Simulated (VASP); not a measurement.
A convergence study with VASP on Sn (space group no. 141 when undisturbed): a few settings are varied, all else stays as given below, so the limit is that of these other settings. One atom is moved off its site, so that forces are finite.

```xyz
2
Lattice="-2.9237 2.9237 1.5948 2.9237 -2.9237 1.5948 2.9237 2.9237 -1.5948" Properties=species:S:1:pos:R:3 pbc="T T T"
Sn     2.9237     0.0000     0.8474
Sn     0.0000     0.0000     0.0000
```

Method: PBE GGA, VASP's PBE PAW potentials (set 64) (plane waves; VASP). The last row used: 300 eV cut-off, 17×17×17 Γ-centred mesh shifted by (0.5, 0.5, 0.5), Gaussian smearing of 0.10 eV, potentials Sn_d.

| setting | E (eV/atom) | pressure (GPa) | largest force (eV/Å) | irreducible k-points |
|---|---|---|---|---|
| 2×2×2 mesh | -4.5126 | -2.66 | 0.030 | 4 |
| 3×3×3 mesh | -3.7818 | 1.67 | 0.000 | 8 |
| 4×4×4 mesh | -3.7251 | 1.79 | 0.031 | 17 |
| 5×5×5 mesh | -3.7907 | 2.19 | 0.033 | 27 |
| 6×6×6 mesh | -3.7918 | 1.53 | 0.004 | 45 |
| 7×7×7 mesh | -3.8030 | 1.56 | 0.016 | 64 |
| 8×8×8 mesh | -3.7982 | 1.80 | 0.015 | 94 |
| 9×9×9 mesh | -3.7929 | 1.64 | 0.028 | 125 |
| 10×10×10 mesh | -3.7973 | 1.72 | 0.024 | 170 |
| 11×11×11 mesh | -3.7971 | 1.76 | 0.016 | 216 |
| 12×12×12 mesh | -3.7980 | 1.65 | 0.022 | 279 |
| 14×14×14 mesh | -3.7966 | 1.69 | 0.024 | 427 |
| 15×15×15 mesh | -3.7960 | 1.69 | 0.024 | 512 |
| 17×17×17 mesh | -3.7980 | 1.67 | 0.021 | 729 |

The coarsest meshes are not converged: at 2×2×2 the energy and even the sign of the pressure are off, and at 3×3×3 the pressure agrees with the densest mesh by chance while the force on the displaced atom is missed.

Left out are rungs that failed or repeat a setting and relaxations that didn't move; long series are thinned to 24 rows.

The structure is a typed Sn crystal (space group no. 141). The cell was not relaxed at this level, it is distorted from the ideal structure.
